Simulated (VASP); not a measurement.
These are PBE GGA, VASP's PBE PAW potentials (set 64) (plane waves; VASP) values and carry that method's errors.

VASP input:

INCAR:
```
PREC = Normal
LASPH = .TRUE.
NELECT = 255.0
ALGO = Fast   # Davidson, then RMM-DIIS
ISPIN = 2
GGA = PE   # PBE
NELM = 100
NUPDOWN = 3
NELMIN = 4
LREAL = Auto   # projection in real space or not
LHYPERFINE = .TRUE.
MAGMOM = 63*0.0476
LCHARG = .FALSE.
ENCUT = 400   # plane-wave cut-off (eV)
ISYM = 0
SIGMA = 0.05
LWAVE = .FALSE.
EDIFF = 1E-6
LORBIT = 11
SYSTEM = C62N
ISMEAR = 0
```

### POSCAR
```
C62N
1
    7.1465551589     0.0000000000     0.0000000000
    0.0000000000     7.1465551589     0.0000000000
    0.0000000000     0.0000000000     7.1465551589
C N
62 1
Direct
  0.5005831434   0.9985227375   0.9977895048
  0.6237071182   0.1252046691   0.1244608827
  0.7499438975   0.2504829574   0.9990764076
  0.8752537219   0.3767612967   0.1244811991
  0.7499068283   0.9997877135   0.2497800505
  0.8752451313   0.1251989179   0.3760345904
  0.9997514710   0.0006900060   0.0000108347
  0.1252162428   0.1251203793   0.1244065869
  0.2501406826   0.2504128921   0.9978235437
  0.3782146544   0.3737838008   0.1266084029
  0.5015120551   0.4989500182   0.0009578931
  0.6267231932   0.6222135253   0.1266375998
  0.7500120723   0.7503169194   0.9978203475
  0.8753482806   0.8752107637   0.1243957203
  0.2500581913   0.9985165818   0.2497297707
  0.3782175089   0.1274107984   0.3729933293
  0.4921099357   0.2389808214   0.2382260742
  0.7614275215   0.5083209765   0.2382575885
  0.8730565126   0.6221831035   0.3730256814
  0.5015160915   0.0017603581   0.4981862120
  0.6267691272   0.1273719936   0.6214967425
  0.7614882976   0.2389849339   0.5075934007
  0.8731353515   0.3737219343   0.6215157865
  0.7500616967   0.9984575654   0.7496502164
  0.8754009898   0.1250515512   0.8745440039
  0.0019118805   0.4998511165   0.9977836490
  0.1263820910   0.6249998005   0.1258259418
  0.2508877846   0.7495511011   0.9994920395
  0.3754523324   0.8741119543   0.1258069436
  0.0006497241   0.2505267520   0.2497963214
  0.1255080137   0.3752037292   0.3744401625
  0.2530091750   0.4999709215   0.2521846802
  0.3739732168   0.6264977502   0.3777476954
  0.5004452474   0.7474366852   0.2521853645
  0.6252728422   0.8749211955   0.3744345869
  0.0019239061   0.9985458601   0.4991302908
  0.1264522534   0.1265511461   0.6242232621
  0.2530875170   0.2529348851   0.4991797154
  0.3740997748   0.3786375136   0.6256497245
  0.6218573566   0.6263702934   0.6256395883
  0.7474956473   0.7473794036   0.4991979930
  0.8739499654   0.8740375847   0.6242077662
  0.2509494528   0.0001762415   0.7488277220
  0.3755558599   0.1265489674   0.8733474810
  0.5005593393   0.2529224091   0.7466505834
  0.6253376318   0.3751507271   0.8741797895
  0.7475180349   0.4998902774   0.7466590111
  0.8739331646   0.6249091422   0.8733269194
  0.0018926190   0.7503463703   0.2497147795
  0.1257508577   0.8746656589   0.3746614246
  0.9987363746   0.4989532590   0.4982264818
  0.1258067673   0.6266061802   0.6258539302
  0.2488887809   0.7515926472   0.5008498668
  0.3739207213   0.8746986479   0.6258360455
  0.0019738539   0.2503871082   0.7496677759
  0.1258187748   0.3753423423   0.8739443636
  0.2489125121   0.5015746262   0.7508065241
  0.3738830211   0.6265695925   0.8739239585
  0.4988730711   0.7515340922   0.7508100977
  0.6251164255   0.8746294965   0.8739576314
  0.0002724472   0.7495129672   0.7488276644
  0.1257700227   0.8746762798   0.8740008372
  0.4888808219   0.5115980590   0.5107550170
```

KPOINTS:
```
Automatic mesh
0
Gamma
1 1 1
0 0 0
```

POTCAR, in this order: C N (PBE.64 set). Program: vasp_gam. Read from the step before: WAVECAR.

At this cut-off the stress carries a Pulay error, which pulls relaxed volumes low. The cell is charged, with a uniform compensating background, and no correction is made: its energy and pressure depend on the zero of the potential and can't be compared with those of neutral diamond. NUPDOWN holds the moment at a high-spin state, which is an excited one here: an empty spin-down level lies below the highest filled spin-up level.  The supercell is sampled at Γ alone, which is coarse: total energies, pressure and levels can be off, energies of defects by several tenths of an eV.

Problem. Estimate the energy per atom (σ→0), pressure.

Solution. 
```json
{
 "energy per atom (σ→0)": "-8.520 eV/atom",
 "pressure": "11.72 GPa"
}
```

**OSZICAR**
```
       N       E                     dE             d eps       ncg     rms          rms(c)
DAV:   1    -0.536776697402E+03   -0.53678E+03   -0.17371E-05   696   0.143E-02    0.423E-03
RMM:   2    -0.536776696042E+03    0.13600E-05   -0.51104E-06   574   0.535E-03    0.177E-03
RMM:   3    -0.536776696160E+03   -0.11807E-06   -0.24526E-06   531   0.309E-03    0.107E-03
RMM:   4    -0.536776696158E+03    0.22319E-08   -0.29123E-07   423   0.136E-03
   1 F= -.53677670E+03 E0= -.53677669E+03  d E =-.110669E-04  mag=     3.0000
```

The cell is a supercell with a defect, built from C (diamond): N_C-vac_C, charge -2.
